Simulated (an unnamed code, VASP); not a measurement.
## ZnS: VASP beside the unnamed code

One calculation is typed for both programs; each brings its own data sets. How far apart do they land? The cell is generated by rule, not measured, and may not be a known phase. The structure shown is the end of the unnamed-code relaxation below.

Calculated with the unnamed code; plane waves, with VASP 6.6.1 beside it; r2SCAN.

## (1) The starting structure

It takes space group R3m (No. 160, trigonal). Conventional cell: a = 3.854 Å, b = 3.854 Å, c = 9.268 Å, α = 90.00°, β = 90.00°, γ = 120.00°. Nearest to Zn lie 4 S at 2.34 to 2.35 Å. S has 4 Zn at 2.34 to 2.35 Å nearest. Farther neighbours and most contacts between anions are not listed.

## (2) the unnamed code: relaxation, r2SCAN

The unnamed code runs on its default PAW (the set named soft_2) files.

This run makes the geometry at which the two programs are then compared.

input.yaml reads:

```yaml
crystal:
  lattice:
    - [3.854, 0.0, 0.0]
    - [-1.927, 3.3376619062, 0.0]
    - [0.0, 0.0, 9.439217304]
  atoms:
    - { symbol: Zn, position: [0.0, 0.0, 0.0] }
    - { symbol: S, position: [0.0, 0.0, 0.25] }
    - { symbol: Zn, position: [0.3333333333, 0.6666666667, 0.3333333333] }
    - { symbol: S, position: [0.3333333333, 0.6666666667, 0.5833333333] }
    - { symbol: Zn, position: [0.6666666667, 0.3333333333, 0.6666666667] }
    - { symbol: S, position: [0.6666666667, 0.3333333333, 0.9166666667] }
kpoints:
  mp_grid: { grid: [8, 8, 4] }
scf:
  occupations: { method: fixed }
  max_iter: 120
hamiltonian:
  xc: r2scan
output: {}
relax:
  f_tol: 0.01
  max_steps: 40
  cell: { fix: [a, b, angles] }
```

On the command line:

```
$ dft run input.yaml --threads 4 --pin off --max-ram 10240MiB --backend cpu --events-out ev --progress --plain --runs-dir out
```

Numbers of over 12 decimals in the logs are rounded to 6 here.

The program printed:

```text
Engine: dft, aarch64-unknown-linux-gnu
Pseudopotentials: kind: paw
Pseudopotential: Zn, paw, valence charge 12, recommended cutoff 500 eV (meta_gga), Zn.paw
Pseudopotential: S, paw, valence charge 6, recommended cutoff 500 eV (meta_gga), S.paw
Functional definition: r2SCAN
  parameter k0 = 0.174
  parameter k1 = 0.065
  parameter a1 = 4.9479
  exchange = r2scan_x(k0 = k0, k1 = k1, a1 = a1)
  correlation = r2scan_c
Crystal: 6 atoms, lattice volume = 121.420 Å³
Basis set: ecut = 500 eV, 3017 PW (Γ), exchange–correlation on 120×120×288 points (64 copies of the dense FFT grid, shifted against one another)
Bands: 33, of which v1, the nominal top of the filled ones, is band 27 counted from 1 (26 counted from 0)
Symmetry: 18 space group operations
Space group: R3m (ITA 160), of the structure as read, at distance tolerance 5.0e-5 Å
k-points: 35 of 256 (time reversal used)
Non-local potential: Zn, projectors of the file, l = 0: 2, l = 1: 2, l = 2: 3, l = 3: 1
Non-local potential: S, projectors of the file, l = 0: 2, l = 1: 2, l = 2: 2
PAW form: soft (Blöchl's): semilocal exchange-correlation on the pseudo side does not see the compensation charge
PAW frozen core: Zn, regenerated for the run's functional (the file was generated under x = pbe(κ = 0.804, μ = 0.219515), c = pbe(β = 0.066725))
PAW frozen core: S, regenerated for the run's functional (the file was generated under x = pbe(κ = 0.804, μ = 0.219515), c = pbe(β = 0.066725))
PAW one-centre angular grid: Zn, 590 points (default); XC on 261 of its mesh's 2673 points in the sphere
PAW one-centre angular grid: S, 302 points (default); XC on 160 Gauss nodes
Initial density: superposition of atomic densities (neutral atoms: chi_scale 0, normalization atom), corrected by the library's trained network
Initial wavefunctions: pseudopotential atomic-orbital guess
Functional: x = r2scan, c = r2scan; τ floored in thin density (d = 2e-4 eV/Å³)
SCF iter   1: F=—  HF=-12700.329782 eV  |F-HF|=—  |Δ(HF+E_count)|=         —  Δρ=1.52e-2  dr2=1.39e-1  dr2_τ=1.75e-2  ethr=1.77e-3  ⟨swp⟩=5.3  Hψ=4647  notcnv=0  defer=106
preconditioner: auto → Resta (q_TF=auto, 2.384 Å⁻¹)  ε∞=5.8  [insulator: Δε(μ)=2.529 eV  Ē_g=11.299 eV  n_scr=36 (ndim 8)  ℏωp=24.8 eV  f_vac=0.033  ε∞_Penn≈5.8]
SCF iter   2: F=—  HF=-12700.324126 eV  |F-HF|=—  |Δ(HF+E_count)|=   5.66e-3  Δρ=2.33e-3  dr2=4.05e-3  dr2_τ=7.95e-4  ethr=2.57e-4  ⟨swp⟩=2.6  Hψ=2398  notcnv=0  defer=121
SCF iter   3: F=—  HF=-12700.319455 eV  |F-HF|=—  |Δ(HF+E_count)|=   4.67e-3  Δρ=3.20e-3  dr2=5.76e-3  dr2_τ=4.40e-5  ethr=7.49e-6  ⟨swp⟩=2.6  Hψ=2043  notcnv=0  defer=98
automatic band count: iteration 3 solves 32 bands in place of 33: the levels show a gap, and the empty bands left out lie too high to hold charge; the band table lists the bands solved (type scf.n_extra_bands for more)
SCF iter   4: F=—  HF=-12700.318989 eV  |F-HF|=—  |Δ(HF+E_count)|=   4.65e-4  Δρ=6.93e-4  dr2=3.19e-4  dr2_τ=1.17e-5  ethr=7.49e-6  ⟨swp⟩=3.0  Hψ=1878  notcnv=0  defer=100
SCF iter   5: F=—  HF=-12700.319030 eV  |F-HF|=—  |Δ(HF+E_count)|=   4.03e-5  Δρ=1.60e-4  dr2=2.72e-5  dr2_τ=6.86e-7  ethr=5.91e-7  ⟨swp⟩=2.1  Hψ=2046  notcnv=0  defer=25
SCF iter   6: F=—  HF=-12700.319037 eV  |F-HF|=—  |Δ(HF+E_count)|=   6.83e-6  Δρ=4.66e-5  dr2=1.90e-6  dr2_τ=8.92e-9  ethr=5.03e-8  ⟨swp⟩=2.0  Hψ=2042  notcnv=0  defer=23
SCF iter   7: F=-12700.319037 eV  HF=-12700.319037 eV  |F-HF|=2.44e-8  |Δ(HF+E_count)|=   5.64e-7  Δρ=7.69e-6  dr2=7.86e-8  dr2_τ=1.14e-9  ethr=1.85e-10  ⟨swp⟩=3.0  Hψ=5060  notcnv=0
SCF 1 converged in 7 iterations: F = -12700.319037 eV  dr2 = 7.86e-8
  greatest PAW one-centre occupation: 0.983 electrons in one spin orbital (limit 2), on the Zn atom at site 4 (counted from 0), in its partial waves of l = 2
relax step   1: F+E_penalty+E_count = -12700.31903717 eV  Δ(F+E_penalty+E_count) = +0.000e0 eV  max|allowed force component| = 5.394e-4 eV/Å  Δτ_max = 0.0000 Å  P = -2.470 GPa  Ω = 121.420 Å³  fix = [a, b, alpha, beta, gamma]  reactions: a -2.474, b -2.474 GPa  (7 SCF iters, dr2 threshold 1.00e-7 eV, accepted)
[...]
relax step   2: F+E_penalty+E_count = -12700.33511802 eV  Δ(F+E_penalty+E_count) = -1.608e-2 eV  max|allowed force component| = 8.782e-3 eV/Å  Δτ_max = 0.0080 Å  P = -1.540 GPa  Ω = 119.812 Å³  energy of the carried Pulay correction = +3.587e-4 eV  fix = [a, b, alpha, beta, gamma]  reactions: a -1.960, b -1.960 GPa  (7 SCF iters, dr2 threshold 6.00e-7 eV, accepted)
[...]
relax step   3: F+E_penalty+E_count = -12700.33645220 eV  Δ(F+E_penalty+E_count) = -1.334e-3 eV  max|allowed force component| = 3.423e-3 eV/Å  Δτ_max = 0.0024 Å  P = -1.181 GPa  Ω = 119.222 Å³  energy of the carried Pulay correction = +4.916e-4 eV  fix = [a, b, alpha, beta, gamma]  reactions: a -1.774, b -1.774 GPa  (5 SCF iters, dr2 threshold 6.00e-7 eV, accepted)
[...]
relax step   4: F+E_penalty+E_count = -12700.33601307 eV  Δ(F+E_penalty+E_count) = +4.391e-4 eV  max|allowed force component| = 3.245e-3 eV/Å  Δτ_max = 0.0000 Å  P = -1.185 GPa  Ω = 119.222 Å³  fix = [a, b, alpha, beta, gamma]  reactions: a -1.776, b -1.776 GPa  stress off target by 2.45e-3 GPa on what of the cell is left free  SCF on the basis re-selected at this cell (its energy is not comparable with the rows above)  (6 SCF iters)
basis re-selected at this cell: Δ(F+E_penalty+E_count) = +4.391e-4 eV, ΔP = -0.003 GPa vs the last step (what re-selecting the basis moved, of the pressure what is left beyond the Pulay correction that the steps carried, after the strain that the cell walked since its last selection, with what the two solves' SCF thresholds leave and, on support functions, any second-order correction that the steps lacked; it is no m [...]
SCF converged after 6 iterations
Free energy (F): -12700.336013 eV
Harris-Foulkes:  -12700.336013 eV  (|F-HF|=3.27e-11)
Internal energy: -12700.336013 eV  (E = F + TS)
E sigma→0 (E₀):  -12700.336013 eV
Fermi energy:    5.477002 eV
--- Per-component energies (eV) ---
  E_band       = -11.385116
  E_kinetic    = 711.414941
  E_local      = -6153.700922  (includes V_loc(G=0)·N_el)
  E_nonlocal   = 1940.191887
  E_hartree    = 2580.725058
  E_xc         = -646.656689
  E_vxc        = -443.700699  (∫ρ·V_xc dr)
  E_paw        = -7380.271519  (= ΣΔE_a)
  E_vpaw       = -1249.005064  (= ΣTr[D̂ρ^β])
  E_aug_tail   = -0.000202  (compensation charges beyond the density's cutoff)
  E_vtau       = 21.964467  (kinetic-family band-sum trace: ∫τ·v_τ [+ j·A + Jᵃ·Aᵃ] dr)
  E_ewald      = -3751.161410
  E_core_change = -0.877156  (= ΣΔE_core)
  E_smearing   = -0.000000  (= −TS)
  E_closure    = -0.000000  (closes the sum)
  Σ components = -12700.336013   (vs F -12700.336013, Δ=0.00e0)
--- Forces (eV/Å), atoms counted from 1 ---
  atom   1  Zn     0.00000000     0.00000000     0.00324894
  atom   2  S      0.00000000    -0.00000000    -0.00324097
  atom   3  Zn    -0.00000000     0.00000000     0.00324894
  atom   4  S      0.00000000    -0.00000000    -0.00324097
  atom   5  Zn    -0.00000000     0.00000000     0.00324894
  atom   6  S     -0.00000000    -0.00000000    -0.00324097
  max |Σ_I F_I| component: 2.39e-5 eV/Å
--- Stress (GPa, compression-positive) ---
       -1.775771      -0.000000       0.000000
       -0.000000      -1.775771      -0.000000
        0.000000      -0.000000      -0.002448
  P = ⅓ Tr σ = -1.1847 GPa (-11.847 kbar)
--- Relaxed structure (3 steps of the walk, 3 accepted, 1 SCFs on fresh bases) ---
  F+E_penalty+E_count = -12700.33601307 eV   max|allowed force component| = 3.245e-3 eV/Å   (the final SCF, on the basis selected at the relaxed cell)
  cell:  # Å, volume = 119.2219 Å³
    - [3.854000, 0, 0]
    - [-1.927000, 3.337662, 0]
    - [0, 0, 9.268343]
  atoms:
    - { symbol: Zn, position: [-3.4411202572096185e-19, 0, -0.00109596] }
    - { symbol: S, position: [3.441120257209618e-19, 0, 0.251096] }
    - { symbol: Zn, position: [0.333333, 0.666667, 0.332237] }
    - { symbol: S, position: [0.333333, 0.666667, 0.584429] }
    - { symbol: Zn, position: [0.666667, 0.333333, 0.665571] }
    - { symbol: S, position: [0.666667, 0.333333, 0.917763] }
```

Run time: 23 s. Hardware: 4 threads of Arm Neoverse V2, shared host; peak memory 0.67 GiB.

In the SCF lines HF is the Harris–Foulkes energy and dr2 the Hartree energy of the density residual, in eV; the loop may stop once dr2 is under the threshold and the program's other checks hold. Hψ counts applications of the Hamiltonian.

## (3) VASP: single point, r2SCAN

The same cell, functional and mesh now go to VASP, with its own data sets.

Lines of VASP's logs that name or quote its potential files are left out.

INCAR reads:

```
SYSTEM = ZnS
PREC = Accurate
ENCUT = 550
EDIFF = 1E-06
NELM = 120
ISMEAR = 0
SIGMA = 0.01
LREAL = .FALSE.
ALGO = Normal
METAGGA = R2SCAN
LASPH = .TRUE.
NBANDS = 33
LORBIT = 11
LWAVE = .FALSE.
LCHARG = .FALSE.
ISIF = 2
GGA_COMPAT = .FALSE.
EFERMI = MIDGAP
LMIXTAU = .TRUE.
KPAR = 2
```

POSCAR reads:

```
ZnS
1.0
    3.8540000000      0.0000000000      0.0000000000
   -1.9270000000      3.3376619062      0.0000000000
    0.0000000000      0.0000000000      9.2683426405
Zn S
3 3
Direct
    0.0000000000      0.0000000000      0.9989040368
    0.3333333333      0.6666666667      0.3322373701
    0.6666666667      0.3333333333      0.6655707035
    0.0000000000      0.0000000000      0.2510959632
    0.3333333333      0.6666666667      0.5844292965
    0.6666666667      0.3333333333      0.9177626299
```

KPOINTS reads:

```
Automatic mesh
0
Gamma
8 8 4
0 0 0
```

Potentials, in the order of the species: Zn and S (PBE family, release 64).

On the command line:

```
$ mpirun -np 2 vasp_std
```

The program printed:

```text
[banner, memory and clock lines left out]
running    2 mpi-ranks, on    1 nodes
 distrk:  each k-point on    1 cores,    2 groups
 distr:  one band on    1 cores,    1 groups

 POSCAR found type information on POSCAR ZnS
 POSCAR found :  2 types and       6 ions
|                                                                             |
|               ----> ADVICE to this user running VASP <----                  |
|                                                                             |
|     You enforced a specific xc type in the INCAR file but a different       |
|     [... a line on the potential file left out ...]
|     I HOPE YOU KNOW WHAT YOU ARE DOING!                                     |
|                                                                             |

 LDA part: xc-table for (None), standard interpolation
 POSCAR, INCAR and KPOINTS ok, starting setup
 FFT: planning ... GRIDC
 FFT: planning ... GRID_SOFT
 FFT: planning ... GRID
 WAVECAR not read
 entering main loop
       N       E                     dE             d eps       ncg     rms          rms(c)
DAV:   1     0.376352805605E+03    0.37635E+03   -0.27132E+04  2310   0.210E+03
DAV:   2    -0.165092191437E+02   -0.39286E+03   -0.38292E+03  2358   0.436E+02
DAV:   3    -0.641856368505E+02   -0.47676E+02   -0.47331E+02  2689   0.146E+02
DAV:   4    -0.657965425463E+02   -0.16109E+01   -0.16065E+01  2759   0.269E+01
DAV:   5    -0.658213238233E+02   -0.24781E-01   -0.24771E-01  2807   0.333E+00    0.122E+01
DAV:   6    -0.608070899984E+02    0.50142E+01   -0.49817E+00  3137   0.509E+01    0.110E+01
DAV:   7    -0.561316484714E+02    0.46754E+01   -0.16211E+00  2417   0.116E+01    0.520E+00
DAV:   8    -0.575028974663E+02   -0.13712E+01   -0.83810E-01  2354   0.679E+00    0.141E+00
DAV:   9    -0.554447642598E+02    0.20581E+01   -0.11421E+00  2349   0.746E+00    0.771E-01
DAV:  10    -0.563507822738E+02   -0.90602E+00   -0.28111E-01  2352   0.371E+00    0.243E-01
DAV:  11    -0.564523386938E+02   -0.10156E+00   -0.16402E-02  2806   0.892E-01    0.187E-01
DAV:  12    -0.564770792831E+02   -0.24741E-01   -0.72862E-04  2549   0.193E-01    0.178E-01
DAV:  13    -0.565834638309E+02   -0.10638E+00   -0.35641E-02  2323   0.165E+00    0.131E-01
DAV:  14    -0.565749643096E+02    0.84995E-02   -0.13151E-02  2490   0.890E-01    0.125E-01
[...]
DAV:  18    -0.565848418990E+02   -0.35174E-04   -0.13499E-04  2870   0.832E-02    0.536E-02
DAV:  19    -0.565848377840E+02    0.41150E-05   -0.14984E-05  2684   0.252E-02    0.449E-02
DAV:  20    -0.565848686861E+02   -0.30902E-04   -0.65957E-06  2531   0.463E-02    0.360E-02
DAV:  21    -0.565848762958E+02   -0.76097E-05   -0.16995E-05  2503   0.364E-02    0.157E-02
DAV:  22    -0.565848837994E+02   -0.75035E-05   -0.41782E-06  2071   0.223E-02    0.164E-02
DAV:  23    -0.565848852005E+02   -0.14012E-05   -0.59258E-07  1216   0.954E-03    0.120E-02
DAV:  24    -0.565848884570E+02   -0.32565E-05   -0.38740E-07  1202   0.138E-02    0.537E-03
DAV:  25    -0.565848881714E+02    0.28566E-06   -0.58202E-07  1200   0.926E-03
   1 F= -.56584888E+02 E0= -.56584888E+02  d E =0.000000E+00
```

Parts of OUTCAR (step 3):

```text
ion  position               nearest neighbor table
   1  0.000  0.000  0.999-   4 2.34   6 2.35   6 2.35   6 2.35
   2  0.333  0.667  0.332-   5 2.34   4 2.35   4 2.35   4 2.35
   3  0.667  0.333  0.666-   6 2.34   5 2.35   5 2.35   5 2.35
   4  0.000  0.000  0.251-   1 2.34   2 2.35   2 2.35   2 2.35
   5  0.333  0.667  0.584-   2 2.34   3 2.35   3 2.35   3 2.35
   6  0.667  0.333  0.918-   3 2.34   1 2.35   1 2.35   1 2.35

  LATTYP: Found a hexagonal cell.
 ALAT       =     3.8540000000
 C/A-ratio  =     2.4048631657

 Subroutine GETGRP returns: Found  6 space group operations
 (whereof  6 operations were pure point group operations)

The static configuration has the point symmetry C_3v.

 Found     35 irreducible k-points:

   k-points           NKPTS =     35   k-points in BZ     NKDIM =     35   number of bands    NBANDS=     33

   dimension x,y,z NGX =    30 NGY =   30 NGZ =   72
   dimension x,y,z NGXF=    60 NGYF=   60 NGZF=  144

   ENCUT  =  550.0 eV  40.42 Ry    6.36 a.u.   7.37  7.37 17.72*2*pi/ulx,y,z

   NELECT =      54.0000    total number of electrons

 k-points in reciprocal lattice and weights: Automatic mesh
   0.00000000  0.00000000  0.00000000       0.004
   0.12500000  0.00000000  0.00000000       0.023
   0.25000000  0.00000000  0.00000000       0.023
   0.37500000  0.00000000  0.00000000       0.023
   0.50000000  0.00000000  0.00000000       0.012
   0.12500000  0.12500000  0.00000000       0.023
   0.25000000  0.12500000  0.00000000       0.047
   0.37500000  0.12500000  0.00000000       0.047
   0.25000000  0.25000000  0.00000000       0.023
[...]
0.25000000  0.25000000  0.50000000       0.023
   0.37500000  0.25000000  0.50000000       0.023

 average (electrostatic) potential at core
       1 -41.8328       2 -41.8328       3 -41.8328       4 -91.6605       5 -91.6605
       6 -91.6605

 E-fermi :   3.1111

 k-point     1 :       0.0000    0.0000    0.0000
  band No.  band energies     occupation
    ...
     23       1.0251      2.00000
     24       1.0251      2.00000
     25       1.7306      2.00000
     26       1.7306      2.00000
     27       1.8256      2.00000
     28       4.3965      0.00000
     29       5.5742      0.00000
     30       5.5742      0.00000
     31       8.5911      0.00000
     32       8.5911      0.00000
    ...

 k-point     2 :       0.1250    0.0000    0.0000
  band No.  band energies     occupation
    ...
     23       0.6308      2.00000
     24       0.8033      2.00000
     25       1.0575      2.00000
     26       1.5245      2.00000
     27       1.6853      2.00000
     28       5.1785      0.00000
     29       6.2047      0.00000
     30       6.2847      0.00000
     31       8.3954      0.00000
     32       8.4870      0.00000
    ...

 k-point     3 :       0.2500    0.0000    0.0000
  band No.  band energies     occupation
    ...
     23      -0.2114      2.00000
     24       0.0767      2.00000
     25       0.8091      2.00000
     26       1.0749      2.00000
     27       1.2780      2.00000
     28       6.0643      0.00000
     29       6.3632      0.00000
     30       7.0390      0.00000
     31       7.5823      0.00000
     32       8.4099      0.00000
    ...

  Total       -1.3056527     -1.3056527      0.0624241      0.0000000      0.0000000      0.0000000
  in kB      -17.5461610    -17.5461610      0.8388935      0.0000000      0.0000000      0.0000000
  external PRESSURE =     -11.4178095 kB  Pullay stress =       0.0000000 kB

  energy-cutoff  :      550.00
  volume of cell :      119.22
      direct lattice vectors                 reciprocal lattice vectors
     3.854000000  0.000000000  0.000000000     0.259470680  0.149805467  0.000000000
    -1.927000000  3.337661906  0.000000000     0.000000000  0.299610934  0.000000000
     0.000000000  0.000000000  9.268342641     0.000000000  0.000000000  0.107894155

 POSITION                                       TOTAL-FORCE (eV/Angst)
 -----------------------------------------------------------------------------------
      0.00000      0.00000      9.25818        -0.000000     -0.000000      0.007322
     -0.00000      2.22511      3.07929         0.000000     -0.000000      0.007322
      1.92700      1.11255      6.16874         0.000000     -0.000000      0.007322
      0.00000      0.00000      2.32724        -0.000000      0.000000     -0.007322
     -0.00000      2.22511      5.41669        -0.000000      0.000000     -0.007322
      1.92700      1.11255      8.50614         0.000000      0.000000     -0.007322
 -----------------------------------------------------------------------------------
    total drift:                                0.000001     -0.000001      0.017904

  FREE ENERGIE OF THE ION-ELECTRON SYSTEM (eV)
  ---------------------------------------------------
  free  energy   TOTEN  =       -56.5848881714 eV

  energy  without entropy=      -56.5848881714  energy(sigma->0) =      -56.58488817

 total charge
# of ion       s       p       d       tot
------------------------------------------
    1        0.498   0.468   9.817  10.782
    2        0.498   0.468   9.817  10.782
    3        0.498   0.468   9.817  10.782
    4        1.303   2.461   0.000   3.764
    5        1.303   2.461   0.000   3.764
    6        1.303   2.461   0.000   3.764
--------------------------------------------------
tot          5.402   8.786  29.450  43.639

[... 3 further parts left out ...]
```

The run ends at a pressure of -1.14 GPa, with forces up to 0.0073 eV/Å.

## (4) Comparison

Known differences besides the potentials themselves: VASP keeps PBE cores, the unnamed code makes them for the functional; fixed occupations in the unnamed code, narrow Gaussian smearing in VASP; the cutoff is 500 eV in the unnamed code and 550 eV in VASP; the unnamed code's pressure holds a Pulay correction, VASP's none. Total energies have different zeros and are not compared.

Compared:

| quantity | unnamed code | VASP | difference |
| --- | --- | --- | --- |
| pressure (GPa) | -1.18 | -1.14 | -0.04 |
| gap on the k mesh (eV) | 2.562 | 2.571 | -0.009 |

The largest component of a force difference here is 4 meV/Å. A gap on the mesh is an upper bound, since the band edges may lie between its points.

## (5) Results

```
difference in gap on the k mesh (single point, r2SCAN) : -0.0089 eV
```

The difference in gap on the k mesh is -0.0089 eV (single point, r2SCAN), within the 0.08 eV picked in this series as the mark of a large difference. Such differences can come from data sets, numerical settings and the points named under the comparisons, not from the functional's error against experiment.

[Lines on the potential files, build, host, timing and source positions are cut from VASP's logs without a mark.]

[Logs are printed without paths, hosts, clocks, repeated set-up lines and the standing remarks that a program may print on its own settings, such as how far it seeks lower states.]

[Hosts, paths, dates, database ids (printed as entryN), source tags and the programs' standing remarks are cut or masked in the printed files.]

[VASP runs that did not converge can be left out without a line of their own.]
